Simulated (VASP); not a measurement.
RbClO2:

```
Rb Cl O
1.0
     3.24107   -3.33721    0.00000
     3.24107    3.33721    0.00000
     0.00000    0.00000    8.01288
Rb Cl O
2 2 4
Cartesian
  3.2411 0.0000 0.0000
  3.2411 0.0000 4.0064
  3.2411 3.0983 6.0097
  3.2411 -3.0983 2.0032
  5.1875 1.1561 2.0032
  5.1875 -1.1561 6.0097
  1.2946 1.1561 2.0032
  1.2946 -1.1561 6.0097
```

The cell comes from a database or a generator and needn't be the stable form of this composition.

* Program: VASP 6.6.1
* Task: single point
* Functional: PBE
* Potentials or basis: VASP PAW PBE potentials, release 64 (Rb_sv, Cl, O)
* Cutoff: 520 eV
* k mesh: 6 × 6 × 4
* Occupations: fermi-dirac, width 0.05 eV
* Spin: no spin polarisation

On this cell: pressure 0.1 GPa; largest force 0.048 eV/Å; band gap on the k mesh 2.41 eV, indirect (least direct gap 2.88 eV).

The same run follows on a disturbed copy (atoms moved at random, drawn with an rms of 0.05 Å):

```xyz
8
Lattice="3.2411 -3.3372 0.0000 3.2411 3.3372 0.0000 0.0000 0.0000 8.0129" Properties=species:S:1:pos:R:3 pbc="T T T"
Rb    3.2152    0.0188    0.0468
Rb    3.2133    0.0271    4.0453
Cl    3.2400    3.1161    6.0248
Cl    3.2090   -3.0903    2.0363
O     5.1899    1.1523    1.9854
O     5.2076   -1.2449    6.0114
O     1.3401    1.1680    2.0262
O     1.3159   -1.1469    5.9916
```

Q: What does the disturbed cell give?

A: The energy moves by +13.5 meV/atom; pressure -0.9 GPa; largest force 1.694 eV/Å; band gap on the k mesh 2.12 eV, indirect (least direct gap 2.58 eV).

Forces on the atoms (eV/Å):
```
Rb   0.013 -0.023 -0.067
Rb   0.046 -0.016 -0.017
Cl  -0.289 -1.384 -0.016
Cl   1.691  0.097  0.021
O   -0.628  0.522 -0.008
O    0.557  0.894  0.037
O   -1.068 -0.593  0.010
O   -0.322  0.502  0.042
```

Stress tensor (GPa, compression positive):
```
-1.78 -1.55  0.04
-1.55 -1.01 -0.04
 0.04 -0.04  0.02
```

A k mesh can miss the band edges.

Of two timed runs behind this (PBE single point; inputs of 8 atoms), the shorter took 2.4 min of wall time and the longer 4.9 min, on one MPI rank of Intel Xeon 6975P-C (Granite Rapids). Launch command: `mpirun -np 1 vasp_std > vasp.out`. The hosts were shared with other jobs.
